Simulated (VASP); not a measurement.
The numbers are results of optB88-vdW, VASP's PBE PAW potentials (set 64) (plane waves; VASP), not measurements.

VASP ran on this input.

### INCAR
```
# general
SYSTEM    =  IrO2
PREC      =  Accurate
ENCUT     =  520   # plane-wave cut-off (eV)
LREAL     =  F
LASPH     =  T   # aspherical one-centre terms
ICHARG    =  11

# electronic loop
EDIFF     =  1E-7   # SCF stop (eV)
NELM      =  100
ALGO      =  Normal
LMAXMIX   =  6   # l cut-off of mixed one-centre charges

# smearing
ISMEAR    =  0   # Gaussian
SIGMA     =  0.05   # width (eV)

# functional
GGA       =  BO
LUSE_VDW  =  T
AGGAC     =  0.0
PARAM1    =  0.1833333333
PARAM2    =  0.22

# output
LWAVE     =  F
LCHARG    =  F
LORBIT    =  11   # lm-projected
```

POSCAR:
```
IrO2
1
    4.5298852612     0.0000000000     0.0000000000
    0.0000000000     4.5298852612     0.0000000000
    0.0000000000     0.0000000000     3.2004363708
Ir O
2 4
Direct
  0.0000000000   0.0000000000   0.0000000000
  0.5000000000   0.5000000000   0.5000000000
  0.3086836216   0.3086836216   0.0000000000
  0.8086836216   0.1913163784   0.5000000000
  0.1913163784   0.8086836216   0.5000000000
  0.6913163784   0.6913163784   0.0000000000
```

KPOINTS:
```
k-points along high-symmetry lines
10
Line-mode
Reciprocal
  0.000000   0.000000   0.000000 ! GAMMA
  0.000000   0.500000   0.000000 ! X

  0.000000   0.500000   0.000000 ! X
  0.500000   0.500000   0.000000 ! M

  0.500000   0.500000   0.000000 ! M
  0.000000   0.000000   0.000000 ! GAMMA

  0.000000   0.000000   0.000000 ! GAMMA
  0.000000   0.000000   0.500000 ! Z

  0.000000   0.000000   0.500000 ! Z
  0.000000   0.500000   0.500000 ! R

  0.000000   0.500000   0.500000 ! R
  0.500000   0.500000   0.500000 ! A

  0.500000   0.500000   0.500000 ! A
  0.000000   0.000000   0.500000 ! Z

  0.000000   0.500000   0.000000 ! X
  0.000000   0.500000   0.500000 ! R

  0.500000   0.500000   0.000000 ! M
  0.500000   0.500000   0.500000 ! A
```

POTCAR, in this order: Ir O (PBE.64 set). Program: vasp_std. Read from the step before: CHGCAR.

Output of the run:

**OSZICAR**
```
       N       E                     dE             d eps       ncg     rms          rms(c)
DAV:   1     0.463886295911E+03    0.46389E+03   -0.21620E+04  4508   0.167E+03
DAV:   2     0.170599106285E+02   -0.44683E+03   -0.43750E+03  4720   0.466E+02
DAV:   3    -0.292146550216E+02   -0.46275E+02   -0.44404E+02  6040   0.147E+02
DAV:   4    -0.309490122162E+02   -0.17344E+01   -0.16763E+01  5446   0.298E+01
DAV:   5    -0.310089042363E+02   -0.59892E-01   -0.59844E-01  6444   0.483E+00
DAV:   6    -0.310099221640E+02   -0.10179E-02   -0.10177E-02  5775   0.566E-01
DAV:   7    -0.310099461351E+02   -0.23971E-04   -0.23969E-04  6576   0.781E-02
DAV:   8    -0.310099466157E+02   -0.48064E-06   -0.47964E-06  5577   0.899E-03
DAV:   9    -0.310099466322E+02   -0.16525E-07   -0.16770E-07  4668   0.144E-03
   1 F= -.31009947E+02 E0= -.31008391E+02  d E =-.311193E-02
```

File OUTCAR:
```
 val. band max:        5.6894758085   @ k =   0.2778   0.5000   0.5000

 cond. band min:       5.7123872878   @ k =   0.3889   0.3889   0.5000



 k-point     1 :       0.0000    0.0000    0.0000
  band No.  band energies     occupation
      1     -15.2337      2.00000
      2     -14.0635      2.00000
      3     -13.0641      2.00000
      4     -13.0641      2.00000
      5      -3.8606      2.00000
      6      -3.6204      2.00000
      7      -2.0695      2.00000
      8      -2.0695      2.00000
      9      -1.9692      2.00000
     10       0.6186      2.00000
     11       0.9205      2.00000
     12       0.9205      2.00000
     13       2.1722      2.00000
     14       2.8392      2.00000
     15       2.8392      2.00000
     16       3.1178      2.00000
     17       3.2559      2.00000
     18       3.2559      2.00000
     19       3.3382      2.00000
     20       3.4112      2.00000
     21       3.5014      2.00000
     22       6.2922      0.00000
     23       6.7693      0.00000
     24       9.5972      0.00000
     25       9.6157      0.00000

 k-point     2 :       0.0000    0.0556    0.0000
  band No.  band energies     occupation
      1     -15.2221      2.00000
      2     -14.0619      2.00000
      3     -13.0800      2.00000
      4     -13.0710      2.00000
      5      -3.8298      2.00000
      6      -3.5972      2.00000
      7      -2.0669      2.00000
      8      -2.0653      2.00000
      9      -1.9489      2.00000
     10       0.6058      2.00000
     11       0.8643      2.00000
     12       0.8819      2.00000
     13       2.0993      2.00000
     14       2.6979      2.00000
     15       2.7751      2.00000
     16       3.1675      2.00000
     17       3.2849      2.00000
     18       3.3266      2.00000
     19       3.3954      2.00000
     20       3.4379      2.00000
     21       3.5619      2.00000
     22       6.3472      0.00000
     23       6.7459      0.00000
     24       9.5795      0.00000
...
```

The density is held fixed in this step, so its total energy and stress have no physical meaning. Unless said otherwise, spin-orbit coupling is left out, though it shifts the bands of the heavy elements here.

The compound is IrO2 in the rutile structure. It was relaxed first.
